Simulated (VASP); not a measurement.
# H2 in VASP: further runs

Runs on H2. Level: PBE0. Tasks: single point, relaxation of the atoms.

All numbers are computed with VASP 6.6.1; they aren't measurements. Logs are shortened: lines on timing, memory, paths and dates and some standing lists are left out, and cuts for length are marked.

**1. The cell of the first run**

The cell holds a molecule in a box, 2 atoms: a = 12.000 Å, b = 12.500 Å, c = 13.000 Å, α = 90.00°, β = 90.00°, γ = 90.00°.

**2. Single point, PBE0**

Contents of POSCAR:

```
H
1.0
   12.0000000000      0.0000000000      0.0000000000
    0.0000000000     12.5000000000      0.0000000000
    0.0000000000      0.0000000000     13.0000000000
H
2
Direct
    0.4500000000      0.4700000000      0.4713346704
    0.4500000000      0.4700000000      0.5286653296
```

Contents of INCAR.step1:

```
SYSTEM = H
PREC = Accurate ; ENCUT = 520
EDIFF = 1E-5 ; ISMEAR = 0
SIGMA = 0.01 ; LREAL = .False.
LASPH = .True. ; NELM = 60
ALGO = Normal ; ISIF = 2
LWAVE = .True. ; LCHARG = .False.
GGA = PE ; NBANDS = 8
LUSENCCL = .False.
```

Contents of INCAR.step2:

```
SYSTEM = H
PREC = Accurate ; ENCUT = 520
EDIFF = 1E-6 ; ISMEAR = 0
SIGMA = 0.01 ; LREAL = .False.
LASPH = .True. ; NELM = 60
ALGO = Normal ; ISIF = 2
LWAVE = .False. ; LCHARG = .False.
GGA = PE ; LHFCALC = .True.
AEXX = 0.25 ; PRECFOCK = Normal
ISTART = 1 ; NBANDS = 8
LUSENCCL = .False.
```

Contents of KPOINTS:

```
regular mesh
0
Gamma
  1 1 1
  0 0 0
```

Potentials or basis: VASP PAW PBE potentials, release 64 (H).

The run is started by

```bash
$ cat potpaw_PBE.64/H/POTCAR > POTCAR
$ cp INCAR.step1 INCAR
$ mpirun -np 1 vasp_gam > vasp.out
$ cp INCAR.step2 INCAR
$ mpirun -np 1 vasp_gam > vasp.out
```

OUTCAR:

```text
SYSTEM = H
   PREC = Accurate
   ENCUT = 520
   EDIFF = 1E-6
   ISMEAR = 0
   LREAL = .False.
   LASPH = .True.
   NELM = 60
   ISIF = 2
   GGA = PE
   LHFCALC = .True.
   AEXX = 0.25
   PRECFOCK = Normal
   ISTART = 1

 ion  position               nearest neighbor table
   1  0.450  0.470  0.471-   2 0.75
   2  0.450  0.470  0.529-   1 0.75

  LATTYP: Found a simple orthorhombic cell.
 ALAT       =    12.0000000000
 B/A-ratio  =     1.0416666667
 C/A-ratio  =     1.0833333333

  Lattice vectors:

 A1 = (  12.0000000000,   0.0000000000,   0.0000000000)
 A2 = (   0.0000000000,  12.5000000000,   0.0000000000)
 A3 = (   0.0000000000,   0.0000000000,  13.0000000000)

Analysis of symmetry for initial positions (statically):
=====================================================================
 Subroutine PRICEL returns:
 Original cell was already a primitive cell.

 Routine SETGRP: Setting up the symmetry group for a
 simple orthorhombic supercell.

 Subroutine GETGRP returns: Found  8 space group operations
 (whereof  2 operations were pure point group operations)
 out of a pool of  8 trial point group operations.

The static configuration has the point symmetry C_1h.
 The point group associated with its full space group is D_2h.

Analysis of symmetry for dynamics (positions and initial velocities):
=====================================================================
 Subroutine PRICEL returns:
 Original cell was already a primitive cell.

 Routine SETGRP: Setting up the symmetry group for a
 simple orthorhombic supercell.

 Subroutine GETGRP returns: Found  8 space group operations
 (whereof  2 operations were pure point group operations)
 out of a pool of  8 trial point group operations.

The dynamic configuration has the point symmetry C_1h.
 The point group associated with its full space group is D_2h.

 Subroutine INISYM returns: Found  8 space group operations
 (whereof  2 operations are pure point group operations),
 and found     1 'primitive' translations

----------------------------------------------------------------------------------------

                                     Primitive cell

  volume of cell :    1950.0000

  direct lattice vectors                    reciprocal lattice vectors
    12.000000000  0.000000000  0.000000000     0.083333333  0.000000000  0.000000000
     0.000000000 12.500000000  0.000000000     0.000000000  0.080000000  0.000000000
     0.000000000  0.000000000 13.000000000     0.000000000  0.000000000  0.076923077

  length of vectors
    12.000000000 12.500000000 13.000000000     0.083333333  0.080000000  0.076923077

  position of ions in fractional coordinates (direct lattice)
     0.450000000  0.470000000  0.471334670
     0.450000000  0.470000000  0.528665330

  ion indices of the primitive-cell ions
   primitive index   ion index
                 1           1
                 2           2

----------------------------------------------------------------------------------------

 KPOINTS: regular mesh

Automatic generation of k-mesh.
 Grid dimensions read from file:
 generate k-points for:    1    1    1

 Generating k-lattice:

  Cartesian coordinates                     Fractional coordinates (reciprocal lattice)
     0.083333333  0.000000000  0.000000000     1.000000000  0.000000000  0.000000000
     0.000000000  0.080000000  0.000000000     0.000000000  1.000000000  0.000000000
     0.000000000  0.000000000  0.076923077     0.000000000  0.000000000  1.000000000

  Length of vectors
     0.083333333  0.080000000  0.076923077

  Shift w.r.t. Gamma in fractional coordinates (k-lattice)
     0.000000000  0.000000000  0.000000000

 Subroutine IBZKPT returns following result:
 ===========================================

 Found      1 irreducible k-points:

 Following reciprocal coordinates:
            Coordinates               Weight
  0.000000  0.000000  0.000000      1.000000
   k-points           NKPTS =      1   k-points in BZ     NKDIM =      1   number of bands    NBANDS=      8
   number of dos      NEDOS =    301   number of ions     NIONS =      2
   total plane-waves  NPLWV = 846720
   dimension x,y,z NGX =    90 NGY =   96 NGZ =   98
   dimension x,y,z NGXF=   180 NGYF=  192 NGZF=  196
   ions per type =               2
   NGX,Y,Z   is equivalent  to a cutoff of  12.47, 12.77, 12.53 a.u.
   NGXF,Y,Z  is equivalent  to a cutoff of  24.94, 25.54, 25.06 a.u.
 SYSTEM =  H
   PREC   = accura    normal or accurate (medium, high low for compatibility)
   ISTART =      1    job   : 0-new  1-cont  2-samecut
   ICHARG =      0    charge: 1-file 2-atom 10-const
   ISPIN  =      1    spin polarized calculation?
   LNONCOLLINEAR =      F non collinear calculations
   LSORBIT =      F    spin-orbit coupling
   LASPH  =      T    aspherical Exc in radial PAW
   ENCUT  =  520.0 eV  38.22 Ry    6.18 a.u.  22.31 23.24 24.17*2*pi/ulx,y,z
   NELM   =     60;   NELMIN=  2; NELMDL=  0     # of ELM steps
   EDIFF  = 0.1E-05   stopping-criterion for ELM
   LREAL  =      F    real-space projection
   EDIFFG = 0.1E-04   stopping-criterion for IOM
   NSW    =      0    number of steps for IOM
   IBRION =     -1    ionic relax: 0-MD 1-quasi-New 2-CG
   NFREE  =      0    steps in history (QN), initial steepest desc. (CG)
   ISIF   =      2    stress and relaxation
   ISYM   =      3    0-nonsym 1-usesym 2-fastsym
   POTIM  = 0.5000    time-step for ionic-motion
   TEBEG  =    0.0;   TEEND  =   0.0 temperature during run
   PSTRESS=    0.0 pullay stress
   NELECT =       2.0000    total number of electrons
   NUPDOWN=      -1.0000    fix difference up-down
   EMIN   =  10.00;   EMAX   =-10.00  energy-range for DOS
   EFERMI =   0.00;   METHOD = LEGACY
   ISMEAR =     0;   SIGMA  =   0.01  broadening in eV -4-tet -1-fermi 0-gaus
   EFERMI_NEDOS =   21; number of points for ismear=-14 and -15
   IALGO  =     38    algorithm
   IMIX   =      1    mixing-type and parameters
     AMIX     =   0.40;   BMIX     =  1.00
     AMIX_MAG =   1.60;   BMIX_MAG =  1.00
  volume/ion in A,a.u.               =     975.00      6579.62
  Fermi-wavevector in a.u.,A,eV,Ry     =   0.165097  0.311989  0.370856  0.027257
  Thomas-Fermi vector in A             =   0.866411
   LORBIT       =      0    0 simple, 1 ext, 2 COOP (PROOUT), +10 PAW based schemes
   GGA     = PE    functional components
   LHFCALC =     T    Hartree Fock is set to
   PRECFOCK=normal    Normal, Fast or Accurate (Low or Medium for compatibility)
   ENCUT4O =  -1.0   cutoff for four orbital integrals eV
   NKREDX  =     1    reduce k-point grid by
   NKREDY  =     1    reduce k-point grid by
   NKREDZ  =     1    reduce k-point grid by
   AEXX    =    0.2500 exact exchange contribution
   HFSCREEN=    0.0000 screening length (either q_TF or 0.3 A-1)
   HFSCREENC=   0.0000 screening length for correlation (either q_TF or 0.3 A-1)
   ENCUTFOCK=  -1.0 apply spherical cutoff to Coloumb kernel
   IVDW    =     0    specifies the selected vdW correction
   LEPSILON=     F    determine dielectric tensor
   LRPA    =     F    only Hartree local field effects (RPA)
 non-spin polarized calculation
 Gauss-broadening in eV      SIGMA  =   0.01
  energy-cutoff  :      520.00
  volume of cell :     1950.00
 maximum number of plane-waves:     26244
 NGX is ok and might be reduce to    90
  NGX = 70; NGY = 70; NGZ = 80

 number of electron       1.9999999 magnetization

 Free energy of the ion-electron system (eV)
  ---------------------------------------------------
  ext. energy  EPLUGINS =         0.00000000
  ---------------------------------------------------
  free energy    TOTEN  =        -8.15114913 eV

  energy without entropy =       -8.15114913  energy(sigma->0) =       -8.15114913

 E-fermi : -11.9022     XC(G=0):  -0.2088

 val. band max:      -11.9787277737   @ k =   0.0000   0.0000   0.0000
 cond. band min:      -0.1032539535   @ k =   0.0000   0.0000   0.0000
 fundamental gap:     11.8754738202
 Fermi energy:       -11.9022116346

 k-point     1 :       0.0000    0.0000    0.0000
  band No.  band energies     occupation
      1     -11.9787      2.00000
      2      -0.1033      0.00000
      3       0.5358      0.00000
      4       0.7554      0.00000
      5       0.8068      0.00000
      6       0.8252      0.00000
      7       0.8719      0.00000
      8       0.9536      0.00000

------------------------ aborting loop because EDIFF is reached ----------------------------------------

  FORCE on cell =-STRESS in cart. coord.  units (eV):
  Direction    XX          YY          ZZ          XY          YZ          ZX
  --------------------------------------------------------------------------------------
  -------------------------------------------------------------------------------------
  Total       -0.0264228     -0.0263264     -0.0534152      0.0000000      0.0000000      0.0000000
  in kB       -0.0217097     -0.0216306     -0.0438875      0.0000000      0.0000000      0.0000000
  external PRESSURE =      -0.0290759 kB  Pullay stress =       0.0000000 kB

 VOLUME and BASIS-vectors are now :
 -----------------------------------------------------------------------------
  energy-cutoff  :      520.00
  volume of cell :     1950.00
      direct lattice vectors                 reciprocal lattice vectors
    12.000000000  0.000000000  0.000000000     0.083333333  0.000000000  0.000000000
     0.000000000 12.500000000  0.000000000     0.000000000  0.080000000  0.000000000
     0.000000000  0.000000000 13.000000000     0.000000000  0.000000000  0.076923077

 POSITION                                       TOTAL-FORCE (eV/Angst)
 -----------------------------------------------------------------------------------
      5.40000      5.87500      6.12735         0.000000      0.000000      0.022153
      5.40000      5.87500      6.87265         0.000000      0.000000     -0.022153
 -----------------------------------------------------------------------------------
    total drift:                                0.000000      0.000008      0.000000

  FREE ENERGIE OF THE ION-ELECTRON SYSTEM (eV)
  ---------------------------------------------------
  free  energy   TOTEN  =        -8.1511491280 eV

  energy  without entropy=       -8.1511491280  energy(sigma->0) =       -8.15114913
```

Run time: 35 s. Hardware: 1 × NVIDIA H100 80GB with 1 thread of AMD EPYC 7R13 (Zen 3), shared host; peak memory 1.8 GiB.

Results:

| Quantity | Value |
| --- | --- |
| Free energy | -8.1511 eV |
| Largest force | 0.022 eV/Å |
| Gap between the frontier levels | 11.88 eV |

Forces in eV/Å, atoms in the order of the input:
```
H    0.000  0.000  0.022
H    0.000  0.000 -0.022
```

Levels at points of the mesh, in eV from the valence-band top:
```tsv
k point	band 1	band 2	band 3	band 4	band 5	band 6
(0.00, 0.00, 0.00)	0.00	11.88	12.51	12.73	12.79	12.80
```

Caveat: the PAW data sets were made with another functional, which shifts forces and pressure a little.

**3. Relaxation of the atoms, PBE0**

Contents of POSCAR:

```
H
1.0
   12.0000000000      0.0000000000      0.0000000000
    0.0000000000     12.5000000000      0.0000000000
    0.0000000000      0.0000000000     13.0000000000
H
2
Direct
    0.4500000000      0.4700000000      0.4708188284
    0.4500000000      0.4700000000      0.5291811716
```

Contents of INCAR.step1:

```
PREC     = Accurate       # precision mode
ENCUT    = 520            # plane-wave cutoff, eV
EDIFF    = 1E-5           # SCF threshold, eV
ISMEAR   = 0              # smearing method
SIGMA    = 0.01           # smearing width, eV
LREAL    = False          # projectors in reciprocal space
LASPH    = True           # aspherical terms in the spheres
NELM     = 100            # most SCF steps
ALGO     = Normal         # electronic algorithm
LWAVE    = True           # write WAVECAR
LCHARG   = False          # write CHGCAR
GGA      = PE             # functional
NBANDS   = 8              # bands
LUSENCCL = False
```

Contents of INCAR.step2:

```
PREC     = Accurate       # precision mode
ENCUT    = 520            # plane-wave cutoff, eV
EDIFF    = 1E-7           # SCF threshold, eV
ISMEAR   = 0              # smearing method
SIGMA    = 0.01           # smearing width, eV
LREAL    = False          # projectors in reciprocal space
LASPH    = True           # aspherical terms in the spheres
NELM     = 100            # most SCF steps
ALGO     = Normal         # electronic algorithm
ISIF     = 2              # what is computed and relaxed
LWAVE    = False          # write WAVECAR
LCHARG   = False          # write CHGCAR
GGA      = PE             # functional
LHFCALC  = True           # exact exchange
AEXX     = 0.25           # exact-exchange fraction
PRECFOCK = Normal       
IBRION   = 2              # ionic algorithm
NSW      = 80             # ionic steps
EDIFFG   = -0.01          # ionic threshold
ISTART   = 1            
LUSENCCL = False
```

Contents of KPOINTS:

```
Automatic mesh
0
Gamma
  1 1 1
```

Potentials or basis: VASP PAW PBE potentials, release 64 (H).

The run is started by

```bash
$ cat potpaw_PBE.64/H/POTCAR > POTCAR
$ cp INCAR.step1 INCAR
$ mpirun -np 1 vasp_gam > vasp.out
$ cp INCAR.step2 INCAR
$ mpirun -np 1 vasp_gam > vasp.out
```

OUTCAR:

```text
PREC = Accurate
   ENCUT = 520
   EDIFF = 1E-7
   ISMEAR = 0
   LREAL = False
   LASPH = True
   NELM = 100
   ISIF = 2
   GGA = PE
   LHFCALC = True
   AEXX = 0.25
   PRECFOCK = Normal
   IBRION = 2
   NSW = 80
   EDIFFG = -0.01
   ISTART = 1

 ion  position               nearest neighbor table
   1  0.450  0.470  0.471-   2 0.76
   2  0.450  0.470  0.529-   1 0.76

  LATTYP: Found a simple orthorhombic cell.
 ALAT       =    12.0000000000
 B/A-ratio  =     1.0416666667
 C/A-ratio  =     1.0833333333

  Lattice vectors:

 A1 = (  12.0000000000,   0.0000000000,   0.0000000000)
 A2 = (   0.0000000000,  12.5000000000,   0.0000000000)
 A3 = (   0.0000000000,   0.0000000000,  13.0000000000)

Analysis of symmetry for initial positions (statically):
=====================================================================
 Subroutine PRICEL returns:
 Original cell was already a primitive cell.

 Routine SETGRP: Setting up the symmetry group for a
 simple orthorhombic supercell.

 Subroutine GETGRP returns: Found  8 space group operations
 (whereof  2 operations were pure point group operations)
[... 135 lines left out ...]
 Gauss-broadening in eV      SIGMA  =   0.01
  energy-cutoff  :      520.00
  volume of cell :     1950.00
 maximum number of plane-waves:     26244
 NGX is ok and might be reduce to    90
  NGX = 70; NGY = 70; NGZ = 80

--------------------------------------- Ionic step        1  -------------------------------------------

 number of electron       1.9999999 magnetization

 Free energy of the ion-electron system (eV)
  ---------------------------------------------------
  ext. energy  EPLUGINS =         0.00000000
  ---------------------------------------------------
  free energy    TOTEN  =        -8.14775130 eV

  energy without entropy =       -8.14775130  energy(sigma->0) =       -8.14775130

------------------------ aborting loop because EDIFF is reached ----------------------------------------

  FORCE on cell =-STRESS in cart. coord.  units (eV):
  Direction    XX          YY          ZZ          XY          YZ          ZX
  --------------------------------------------------------------------------------------
  -------------------------------------------------------------------------------------
  Total       -0.0262388     -0.0261425     -0.4020117      0.0000000      0.0000000      0.0000000
  in kB       -0.0215585     -0.0214795     -0.3303046      0.0000000      0.0000000      0.0000000
  external PRESSURE =      -0.1244475 kB  Pullay stress =       0.0000000 kB
[... 59 lines left out ...]
--------------------------------------- Ionic step        3  -------------------------------------------

 number of electron       1.9999999 magnetization

 Free energy of the ion-electron system (eV)
  ---------------------------------------------------
  ext. energy  EPLUGINS =         0.00000000
  ---------------------------------------------------
  free energy    TOTEN  =        -8.15116863 eV

  energy without entropy =       -8.15116863  energy(sigma->0) =       -8.15116863

 E-fermi : -11.8996     XC(G=0):  -0.1465

 val. band max:      -11.9755718810   @ k =   0.0000   0.0000   0.0000
 cond. band min:      -0.0421231797   @ k =   0.0000   0.0000   0.0000
 fundamental gap:     11.9334487014
 Fermi energy:       -11.8996022568

 k-point     1 :       0.0000    0.0000    0.0000
  band No.  band energies     occupation
      1     -11.9756      2.00000
      2      -0.0421      0.00000
      3       0.5822      0.00000
      4       0.8099      0.00000
      5       0.8644      0.00000
[... 27 lines left out ...]
  FREE ENERGIE OF THE ION-ELECTRON SYSTEM (eV)
  ---------------------------------------------------
  free  energy   TOTEN  =        -8.1511686312 eV

  energy  without entropy=       -8.1511686312  energy(sigma->0) =       -8.15116863

 reached required accuracy - stopping structural energy minimisation
```

OUTCAR.step1:

```text
PREC = Accurate
   ENCUT = 520
   EDIFF = 1E-5
   ISMEAR = 0
   LREAL = False
[... 211 lines left out ...]
      5.40000      5.87500      6.12064         0.000000      0.000000      0.295297
      5.40000      5.87500      6.87936         0.000000      0.000000     -0.295297
 -----------------------------------------------------------------------------------
    total drift:                                0.000000      0.000008      0.000000

  FREE ENERGIE OF THE ION-ELECTRON SYSTEM (eV)
  ---------------------------------------------------
  free  energy   TOTEN  =        -6.7710699493 eV

  energy  without entropy=       -6.7710699493  energy(sigma->0) =       -6.77106995
```

OSZICAR.step1:

```text
N       E                     dE             d eps       ncg     rms          rms(c)
DAV:   1     0.270758953512E+01    0.27076E+01   -0.49229E+02    16   0.129E+02
DAV:   2    -0.668327660895E+01   -0.93909E+01   -0.93909E+01    16   0.256E+01
DAV:   3    -0.743518575480E+01   -0.75191E+00   -0.75191E+00    32   0.115E+01
DAV:   4    -0.743545318085E+01   -0.26743E-03   -0.26743E-03    16   0.220E-01
DAV:   5    -0.743545375769E+01   -0.57684E-06   -0.57684E-06    24   0.158E-02    0.439E+00
DAV:   6    -0.700562312271E+01    0.42983E+00   -0.21634E-01    16   0.132E+00    0.240E+00
DAV:   7    -0.676705478938E+01    0.23857E+00   -0.51755E-01    24   0.208E+00    0.293E-01
DAV:   8    -0.677067307591E+01   -0.36183E-02   -0.55731E-03    16   0.182E-01    0.261E-01
DAV:   9    -0.676680691554E+01    0.38662E-02   -0.49337E-03    24   0.193E-01    0.485E-02
DAV:  10    -0.676854581723E+01   -0.17389E-02   -0.10680E-03    16   0.824E-02    0.198E-02
DAV:  11    -0.676898742073E+01   -0.44160E-03   -0.57168E-05    16   0.244E-02    0.213E-02
DAV:  12    -0.677071219434E+01   -0.17248E-02   -0.49272E-04    24   0.635E-02    0.112E-02
DAV:  13    -0.677091413403E+01   -0.20194E-03   -0.27034E-05    24   0.143E-02    0.946E-03
DAV:  14    -0.677101523508E+01   -0.10110E-03   -0.12771E-05    16   0.923E-03    0.270E-03
DAV:  15    -0.677106130458E+01   -0.46070E-04   -0.19020E-06    16   0.368E-03    0.765E-04
DAV:  16    -0.677106994931E+01   -0.86447E-05   -0.23404E-07    16   0.142E-03
   1 F= -.67710699E+01 E0= -.67710699E+01  d E =-.331303E-21
```

It took 93 s on 1 × NVIDIA H100 80GB with 1 thread of AMD EPYC 7R13 (Zen 3), shared host; peak memory 1.8 GiB.

Results:

| Quantity | Value |
| --- | --- |
| Free energy | -8.1512 eV |
| Energy gained by relaxing | 1.7 meV/atom |
| Ionic steps | 3 |
| Gap between the frontier levels | 11.93 eV |

Step by step:
```
step  energy change (eV)  largest force (eV/Å)  pressure (GPa)
   1              0.0000                0.4825           -0.01
   2              0.0171                1.3054            0.02
   3             -0.0034                0.0018            0.00
```

Final structure:
```yaml
crystal:
  lattice:
    - [12.00000, 0.00000, 0.00000]
    - [0.00000, 12.50000, 0.00000]
    - [0.00000, 0.00000, 13.00000]
  atoms:
    - { symbol: H, position: [0.45000, 0.47000, 0.47136] }
    - { symbol: H, position: [0.45000, 0.47000, 0.52864] }
```

Levels at points of the mesh, in eV from the valence-band top:
```csv
k point,band 1,band 2,band 3,band 4,band 5
"(0.00, 0.00, 0.00)",0.00,11.93,12.56,12.79,12.84
```

Caveat: the PAW data sets were made with another functional, which shifts forces and pressure a little.
